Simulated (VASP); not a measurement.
Computed with PBEsol GGA, VASP's PBE PAW potentials (set 64) (plane waves; VASP).

A VASP calculation is set up with these files.

**KPOINTS**
```
Automatic mesh
0
Gamma
3 3 3
0 0 0
```

**INCAR**
```
SYSTEM  =  PbTiO3
PREC  =  Accurate; ENCUT  =  400; LREAL  =  .FALSE.
LASPH  =  .TRUE.
EDIFF  =  1E-6; NELM  =  100; ALGO  =  Normal
LMAXMIX  =  4
ISMEAR  =  -1; SIGMA  =  0.01
GGA  =  PS
ISIF  =  2
LWAVE  =  .FALSE.; LCHARG  =  .FALSE.
```

File POSCAR:
```
PbTiO3
1
    3.9700000000     0.0000000000     0.0000000000
    0.0000000000     3.9700000000     0.0000000000
    0.0000000000     0.0000000000     3.9700000000
Ti Pb O
1 1 3
Direct
  0.5000000000   0.5000000000   0.5000000000
  0.0000000000   0.0000000000   0.0000000000
  0.5000000000   0.0000000000   0.5000000000
  0.0000000000   0.5000000000   0.5000000000
  0.5000000000   0.5000000000   0.0000000000
```

POTCAR, in this order: Ti_sv Pb_d O (PBE.64 set). Program: vasp_std.

At this cut-off the stress carries a Pulay error, which pulls relaxed volumes low.

Q: Estimate the energy per atom (σ→0), pressure.

A: 
- energy per atom (σ→0) = -7.932 eV/atom
- pressure = -11.18 GPa

OSZICAR:
```
...
DAV:   9    -0.396708850530E+02    0.79372E-02   -0.22290E-01   280   0.393E+00    0.919E-01
DAV:  10    -0.396616181005E+02    0.92670E-02   -0.71003E-02   292   0.270E+00    0.276E-01
DAV:  11    -0.396617738596E+02   -0.15576E-03   -0.93210E-03   312   0.707E-01    0.793E-02
DAV:  12    -0.396616145133E+02    0.15935E-03   -0.16783E-03   302   0.435E-01    0.659E-02
DAV:  13    -0.396615634552E+02    0.51058E-04   -0.68924E-04   244   0.235E-01    0.164E-02
DAV:  14    -0.396615585184E+02    0.49368E-05   -0.43297E-05   284   0.732E-02    0.670E-03
DAV:  15    -0.396615576584E+02    0.86005E-06   -0.60806E-06   252   0.291E-02
   1 F= -.39661558E+02 E0= -.39661558E+02  d E =-.323276E-15
```

The structure is a typed PbTiO3 crystal (Pm-3m). The cell was not relaxed at this level. The k-mesh is coarse (spacing up to 0.53 per Å, 2π included), so the numbers may not be converged in it. The run is one of a series of settings (KPOINTS 3×3×3 Γ-centred mesh against the base run), some of them coarse on purpose.
